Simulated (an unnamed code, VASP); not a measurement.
# One calculation of Cs3B, two programs

The input INCAR:

```
PREC = Accurate ; ENCUT = 600
EDIFF = 1E-6 ; ISMEAR = 0
SIGMA = 0.1 ; LREAL = False
LASPH = True ; NELM = 100
ALGO = Normal ; ISIF = 3
LWAVE = False ; LCHARG = False
GGA = PE ; IBRION = 2
NSW = 100 ; EDIFFG = -0.01
```

File KPOINTS:

```
regular mesh
0
Gamma
  10 10 10
```

POSCAR

```
Cs3B
1.0
   -3.4721475500      3.4721475500      3.4721475500
    3.4721475500     -3.4721475500      3.4721475500
    3.4721475500      3.4721475500     -3.4721475500
Cs B
3 1
Direct
    0.0000000000      0.5000000000      0.5000000000
    0.5000000000      0.0000000000      0.5000000000
    0.5000000000      0.5000000000      0.0000000000
    0.0000000000      0.0000000000      0.0000000000
```

Input for the unnamed code:

```yaml
crystal:
  lattice:
    - [-3.47214755, 3.47214755, 3.47214755]
    - [3.47214755, -3.47214755, 3.47214755]
    - [3.47214755, 3.47214755, -3.47214755]
  atoms:
    - { symbol: Cs, position: [0.0, 0.5, 0.5] }
    - { symbol: Cs, position: [0.5, 0.0, 0.5] }
    - { symbol: Cs, position: [0.5, 0.5, 0.0] }
    - { symbol: B, position: [0.0, 0.0, 0.0] }
basis:
  ecutwfc: 420
kpoints:
  mp_grid: { grid: [10, 10, 10] }
hamiltonian:
  xc: pbe
scf:
  occupations: { method: gaussian, width: 0.1 }
output:
  forces: true
  stress: true
  eigenvalues: true
  write_density: true
  write_potential: true
  elf: true
  volumetric_format: npy
relax:
  adjacent_minimum: "off"
  f_tol: 0.01
  max_steps: 80
  cell: { stress_tol: 0.05 }
```

Change from the starting cell: species swapped into the Sb3Au type (Im-3m, No. 229).

Alike in both runs: task relaxation of cell and atoms; functional PBE; k mesh 10 × 10 × 10; occupations gaussian, width 0.1 eV; no spin polarisation.

```csv
,VASP,unnamed code
version,VASP 6.6.1,unnamed code
potentials or method,"VASP PAW PBE potentials, release 64 (Cs_sv, B)","scalar-relativistic, plane waves, PAW"
plane-wave cutoff (eV),600,420
valence electrons in the cell,30,30
```

|  | VASP | unnamed code | unnamed code less VASP |
| --- | --- | --- | --- |
| gap on the k mesh at the Fermi level, each at its own relaxed structure (eV) | none | none | - |
| relaxed volume (Å³/atom) | 60.31 | 59.90 | -0.414 |
| relaxed cell length with the largest relative difference (Å) | 6.792 | 6.777 | -0.0156 |
| energy change over the relaxation (meV/atom) | -108 | -104 | +4.0 |

A gap of «none» marks a metal or a gap that the smearing closes.

Caveats: the volume moved by over 15 % (VASP). The runs have no spin-orbit coupling, so splittings on Cs are missing.

Cost of the runs:

|  | unnamed code | VASP |
| --- | --- | --- |
| wall time | 106 s | not given |
| run on | 1 thread | 1 core |
| processor | Arm Neoverse V2 | AMD EPYC 9R45 (Zen 5) |
| launch command | `dft run input.yaml --threads 1 --pin off --max-ram 2048MiB --backend cpu --events-out ev --progress --plain --runs-dir out` | `mpirun -np 1 vasp_std > vasp.out` |

Each time is that of a single run on a shared host, so it is rough. The unnamed code's time covers its whole relaxation, of 8 steps. The unnamed code was a development build.
